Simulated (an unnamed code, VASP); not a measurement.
**Two plane-wave programs on TeP2**

File INCAR:

```
PREC = Accurate ; ENCUT = 600
EDIFF = 1E-7 ; ISMEAR = 0
SIGMA = 0.1 ; LREAL = F
LASPH = T ; NELM = 60
ALGO = Normal ; ISIF = 3
LWAVE = F ; LCHARG = F
GGA = PE ; IBRION = 2
NSW = 90 ; EDIFFG = -0.04
```

Contents of KPOINTS:

```
Automatic mesh
0
Gamma
  6 6 4
```

The input POSCAR:

```
TeP2
1.0
    3.3931109700      0.0000000000      0.0000000000
   -1.6965554900      2.9385203000      0.0000000000
    0.0000000000      0.0000000000      5.3488404400
Te P
1 2
Direct
    0.0000000000      0.0000000000      0.0000000000
    0.6666666700      0.3333333300      0.7249647000
    0.6666666700      0.3333333300      0.2750353000
```

Input for the unnamed code:

```yaml
crystal:
  lattice:
    - [3.39311097, 0.0, 0.0]
    - [-1.69655549, 2.9385203, 0.0]
    - [0.0, 0.0, 5.34884044]
  atoms:
    - { symbol: Te, position: [0.0, 0.0, 0.0] }
    - { symbol: P, position: [0.66666667, 0.33333333, 0.7249647] }
    - { symbol: P, position: [0.66666667, 0.33333333, 0.2750353] }
basis:
  ecutwfc: 420
kpoints:
  mp_grid: { grid: [6, 6, 4] }
hamiltonian:
  xc: pbe
scf:
  occupations: { method: gaussian, width: 0.1 }
  lower_state_search: "off"
output:
  forces: true
  stress: true
  eigenvalues: true
relax:
  adjacent_minimum: "off"
  f_tol: 0.04
  max_steps: 70
  cell: { stress_tol: 0.4 }
```

Alike in both runs: task relaxation of cell and atoms; functional PBE; k mesh 6 × 6 × 4; occupations gaussian, width 0.1 eV; no spin polarisation.

|  | VASP | unnamed code |
| --- | --- | --- |
| version | VASP 6.6.1 | unnamed code |
| potentials or method | VASP PAW PBE potentials, release 64 (Te, P) | scalar-relativistic, plane waves, PAW |
| plane-wave cutoff (eV) | 600 | 420 |
| valence electrons in the cell | 16 | 26 |

```csv
,VASP,unnamed code,unnamed code less VASP
"gap on the k mesh at the Fermi level, each at its own relaxed structure (eV)",none,none,-
relaxed volume (Å³/atom),25.12,25.30,+0.178
relaxed cell length with the largest relative difference (Å),3.977,3.993,+0.0160
energy change over the relaxation (meV/atom),-959,-959,+0.4
```

A gap of «none» marks a metal or a gap that the smearing closes. The two sets of potentials don't hold the same shells in valence.

Caveats: the volume moved by over 15 % (VASP). The runs have no spin-orbit coupling, so splittings on Te are missing.

How long it took:

|  | unnamed code | VASP |
| --- | --- | --- |
| wall time | 32 s | not given |
| run on | 1 thread | 1 core |
| processor | Arm Neoverse V1 | Intel Xeon Platinum 8488C (Sapphire Rapids) |
| launch command | `dft run input.yaml --threads 1 --pin off --max-ram 2048MiB --backend cpu --events-out ev --progress --plain --runs-dir out` | `mpirun -np 1 vasp_std > vasp.out` |

Each time is that of a single run on a shared host, so it is rough. The unnamed code's time covers its whole relaxation, of 12 steps. The unnamed code was a development build.
